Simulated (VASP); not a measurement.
# PW (Fm-3m) in VASP: a series of runs, part 2 of 2

VASP 6.6.1.

## (3) Single point, PBE (16.38 Å³/atom)

This run uses another cell than the first one, of 16.38 Å³/atom.

The input, INCAR:

```
SYSTEM = PW
ALGO = Normal ; EDIFF = 1E-6
ENCUT = 500 ; GGA = PE
GGA_COMPAT = .False. ; ISIF = 2
ISMEAR = 0 ; LASPH = .True.
LCHARG = .False. ; LREAL = .False.
LWAVE = .False. ; NBANDS = 16
NELM = 120 ; PREC = Accurate
SIGMA = 0.05
```

The input, KPOINTS:

```
k-points
0
Gamma
  12 12 12
  0 0 0
```

The input, POSCAR:

```
PW
1.0
    0.0000000000      2.5394885742      2.5394885742
    2.5394885742      0.0000000000      2.5394885742
    2.5394885742      2.5394885742      0.0000000000
W P
1 1
Direct
    0.5000000000      0.5000000000      0.5000000000
    0.0000000000      0.0000000000      0.0000000000
```

Potentials or basis: VASP PAW PBE potentials, release 64 (W_sv, P).

Command:

```sh
> cat potpaw_PBE.64/W_sv/POTCAR potpaw_PBE.64/P/POTCAR > POTCAR
> mpirun -np 1 vasp_std > vasp.out
```

OUTCAR:

```text
SYSTEM = PW
   EDIFF = 1E-6
   ENCUT = 500
   GGA = PE
   ISIF = 2
   ISMEAR = 0
   LASPH = .True.
   LREAL = .False.
   NELM = 120
   PREC = Accurate

 ion  position               nearest neighbor table
   1  0.500  0.500  0.500-   2 2.54   2 2.54   2 2.54   2 2.54   2 2.54   2 2.54
   2  0.000  0.000  0.000-   1 2.54   1 2.54   1 2.54   1 2.54   1 2.54   1 2.54

  LATTYP: Found a face centered cubic cell.
 ALAT       =     5.0789771484

  Lattice vectors:

 A1 = (   0.0000000000,   2.5394885742,   2.5394885742)
 A2 = (   2.5394885742,   0.0000000000,   2.5394885742)
 A3 = (   2.5394885742,   2.5394885742,   0.0000000000)

Analysis of symmetry for initial positions (statically):
=====================================================================
 Subroutine PRICEL returns:
 Original cell was already a primitive cell.

 Routine SETGRP: Setting up the symmetry group for a
 face centered cubic supercell.

 Subroutine GETGRP returns: Found 48 space group operations
 (whereof 48 operations were pure point group operations)
 out of a pool of 48 trial point group operations.

The static configuration has the point symmetry O_h .

Analysis of symmetry for dynamics (positions and initial velocities):
=====================================================================
 Subroutine PRICEL returns:
 Original cell was already a primitive cell.

 Routine SETGRP: Setting up the symmetry group for a
 face centered cubic supercell.

 Subroutine GETGRP returns: Found 48 space group operations
 (whereof 48 operations were pure point group operations)
 out of a pool of 48 trial point group operations.

The dynamic configuration has the point symmetry O_h .

 Subroutine INISYM returns: Found 48 space group operations
 (whereof 48 operations are pure point group operations),
 and found     1 'primitive' translations
[... 111 lines left out ...]
   EFERMI_NEDOS =   21; number of points for ismear=-14 and -15
   IALGO  =     38    algorithm
   IMIX   =      4    mixing-type and parameters
     AMIX     =   0.40;   BMIX     =  1.00
     AMIX_MAG =   1.60;   BMIX_MAG =  1.00
  volume/ion in A,a.u.               =      16.38       110.52
  Fermi-wavevector in a.u.,A,eV,Ry     =   1.365326  2.580092 25.362834  1.864116
  Thomas-Fermi vector in A             =   2.491564
   LORBIT       =      0    0 simple, 1 ext, 2 COOP (PROOUT), +10 PAW based schemes
   GGA     = PE    functional components
   LHFCALC =     F    Hartree Fock is set to
   AEXX    =    0.0000 exact exchange contribution
   IVDW    =     0    specifies the selected vdW correction
   LEPSILON=     F    determine dielectric tensor
   LRPA    =     F    only Hartree local field effects (RPA)
 non-spin polarized calculation
 Gauss-broadening in eV      SIGMA  =   0.05
  energy-cutoff  :      500.00
  volume of cell :       32.75
 maximum number of plane-waves:       869
 NGX is ok and might be reduce to    28
   NGX = 13   NGY = 13   NGZ = 13

 number of electron      18.9999999 magnetization

 Free energy of the ion-electron system (eV)
  ---------------------------------------------------
  ext. energy  EPLUGINS =         0.00000000
  ---------------------------------------------------
  free energy    TOTEN  =       -17.44837872 eV

  energy without entropy =      -17.44494974  energy(sigma->0) =      -17.44666423

 E-fermi :  10.0443     XC(G=0): -12.0966

 val. band max:       10.0352833628   @ k =   0.5000   0.0833   0.0000
 cond. band min:      10.0497702237   @ k =   0.3333   0.0000   0.0000
 fundamental gap:      0.0144868609
 Fermi energy:        10.0442857135

 k-point     1 :       0.0000    0.0000    0.0000
  band No.  band energies     occupation
      1     -64.7878      2.00000
      2     -28.9530      2.00000
      3     -28.9530      2.00000
      4     -28.9530      2.00000
      5      -4.0036      2.00000
      6       7.7614      2.00000
[... 433 lines left out ...]
      3     -28.9898      2.00000
      4     -28.9733      2.00000
      5      -1.1633      2.00000
      6       2.4409      2.00000
[... 8 lines left out ...]
     15      18.1360      0.00000
     16      18.6535      0.00000

 [... further k-points ...]

------------------------ aborting loop because EDIFF is reached ----------------------------------------

  FORCE on cell =-STRESS in cart. coord.  units (eV):
  Direction    XX          YY          ZZ          XY          YZ          ZX
  --------------------------------------------------------------------------------------
  -------------------------------------------------------------------------------------
  Total       -2.4485615     -2.4485615     -2.4485615      0.0000000      0.0000000      0.0000000
  in kB     -119.7713139   -119.7713139   -119.7713139      0.0000000      0.0000000      0.0000000
  external PRESSURE =    -119.7713139 kB  Pullay stress =       0.0000000 kB

 VOLUME and BASIS-vectors are now :
 -----------------------------------------------------------------------------
  energy-cutoff  :      500.00
  volume of cell :       32.75
      direct lattice vectors                 reciprocal lattice vectors
     0.000000000  2.539488574  2.539488574    -0.196890037  0.196890037  0.196890037
     2.539488574  0.000000000  2.539488574     0.196890037 -0.196890037  0.196890037
     2.539488574  2.539488574  0.000000000     0.196890037  0.196890037 -0.196890037

 POSITION                                       TOTAL-FORCE (eV/Angst)
 -----------------------------------------------------------------------------------
      2.53949      2.53949      2.53949        -0.000000     -0.000000      0.000000
      0.00000      0.00000      0.00000         0.000000      0.000000     -0.000000
 -----------------------------------------------------------------------------------
    total drift:                                0.000000      0.000000      0.000000

  FREE ENERGIE OF THE ION-ELECTRON SYSTEM (eV)
  ---------------------------------------------------
  free  energy   TOTEN  =       -17.4483787175 eV

  energy  without entropy=      -17.4449497429  energy(sigma->0) =      -17.44666423
```

Run time: 42 s. Hardware: 1 thread of Intel Xeon 8481C, shared host; peak memory 0.18 GiB.

Results:

```
Free energy            : -17.4484 eV
Pressure               : -12.0 GPa
Band gap on the k mesh : zero (an odd number of electrons rules out a gap without spin polarisation)
```

Caveat: the cell stands under tension; spin-orbit coupling is left out, which moves the levels of the heavy elements; an odd number of electrons without spin polarisation forces a metal; a magnetic or distorted state may lie lower.

## (4) Single point, PBE (15.31 Å³/atom)

The input, INCAR:

```
SYSTEM = PW
PREC = Accurate ; ENCUT = 500
EDIFF = 1E-6 ; ISMEAR = 0
SIGMA = 0.05 ; LREAL = .FALSE.
LASPH = .TRUE. ; NELM = 120
ALGO = Normal ; ISIF = 2
LWAVE = .FALSE. ; LCHARG = .TRUE.
GGA = PE ; LELF = .TRUE.
LVHAR = .TRUE. ; NBANDS = 16
GGA_COMPAT = .FALSE.
```

The input, KPOINTS:

```
regular mesh
0
G
  12 12 12
  0 0 0
```

The input, POSCAR:

```
PW
1.0
    0.0000000000      2.4828567913      2.4828567913
    2.4828567913      0.0000000000      2.4828567913
    2.4828567913      2.4828567913      0.0000000000
W P
1 1
Direct
    0.5000000000      0.5000000000      0.5000000000
    0.0000000000      0.0000000000      0.0000000000
```

Command:

```sh
> cat potpaw_PBE.64/W_sv/POTCAR potpaw_PBE.64/P/POTCAR > POTCAR
> mpirun -np 1 vasp_std > vasp.out
```

Wall time 45 s (1 thread of Intel Xeon 8481C, shared host); peak memory 0.18 GiB.

It converged, with:

* Free energy: -17.5315 eV
* Pressure: 0.1 GPa
* Band gap on the k mesh: zero (an odd number of electrons rules out a gap without spin polarisation)

Levels at points of the mesh, in eV from the Fermi level:
```csv
k point,band 8,band 9,band 10,band 11,band 12,band 13
"(0.00, 0.00, 0.00)",-2.57,-2.02,-2.02,-0.62,-0.62,-0.62
"(0.50, 0.00, 0.00)",-5.49,0.33,0.33,1.08,2.89,5.99
"(0.50, 0.50, 0.00)",-2.68,-2.68,-0.80,0.74,1.16,1.16
```

Caveat: spin-orbit coupling is left out, which moves the levels of the heavy elements; an odd number of electrons without spin polarisation forces a metal; a magnetic or distorted state may lie lower.
